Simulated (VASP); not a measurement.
An input for the unnamed code (written as the equivalent of a VASP run, and not itself run):

Unnamed-code input:
```yaml
crystal:
  lattice:
    - [-1.3924238, 1.9804129, 4.1789419]
    - [1.3924238, -1.9804129, 4.1789419]
    - [1.3924238, 1.9804129, -4.1789419]
  atoms:
    - { symbol: Mo, position: [0.0000000, 0.0000000, 0.0000000] }
    - { symbol: Pt, position: [0.6631035, 0.6631035, 1.0000000] }
    - { symbol: Pt, position: [0.3368965, 0.3368965, 0.0000000] }
kpoints:
  mp_grid: { grid: [15, 15, 15] }
hamiltonian:
  xc: pbe
  pseudopotentials: { kind: paw }
scf:
  occupations: { method: tetrahedron }
  max_iter: 100
output: { forces: true, stress: true, eigenvalues: true }
```

Write the VASP files for the same calculation (PBE).

This is not unique; one that fits is 
File KPOINTS:
```
Automatic mesh
0
Gamma
15 15 15
0 0 0
```

### INCAR
```
SYSTEM = MoPt2
PREC = Accurate
ENCUT = 400
EDIFF = 1E-7
NELM = 100
ALGO = Normal
LREAL = .FALSE.
LASPH = .TRUE.
ISMEAR = -5
GGA = PE
LMAXMIX = 6
LWAVE = .FALSE.
LCHARG = .TRUE.
LORBIT = 11
NEDOS = 601
ISIF = 2
LEFG = .TRUE.
```

File POSCAR:
```
MoPt2
4.8295380
 -0.2883140817   0.4100625915   0.8652881252
  0.2883140817  -0.4100625915   0.8652881252
  0.2883140817   0.4100625915  -0.8652881252
Mo Pt
1 2
Cart
  0.0000000000   0.0000000000   0.0000000000
  0.2883140817   0.4100625915   0.2822629725
  0.0000000000  -0.0000000000   0.5830251527
```

POTCAR, in this order: Mo_sv Pt (PBE.64 set). Program: vasp_std.

The two are equivalent in intent, not identical: each code has its own PAW files, so the cut-off isn't converted (ENCUT is set for VASP's; basis.ecutwfc is left out, and the unnamed code then takes the one that its files recommend); the unnamed code stops its SCF on the density residual and VASP on the energy change (EDIFF); the field gradients of LEFG aren't asked of the other code.

The compound is MoPt2 in the sg71 structure. It was relaxed first.
